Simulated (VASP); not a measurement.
All values below come from PBEsol GGA, VASP's PBE PAW potentials (set 64) (plane waves; VASP 6.6.1). Each cell was relaxed at this level, without spin-orbit coupling.

Task: Which of these comes out without a gap?
A. HgSe, F-43m (216)
B. CdTe, F-43m (216)
C. BaTe, Fm-3m (225)
D. MgS, Fm-3m (225)

Result: A, HgSe, F-43m (216). The others have gaps of 0.66 eV (CdTe, F-43m (216)), 2.73 eV (MgS, Fm-3m (225)), 1.40 eV (BaTe, Fm-3m (225)).
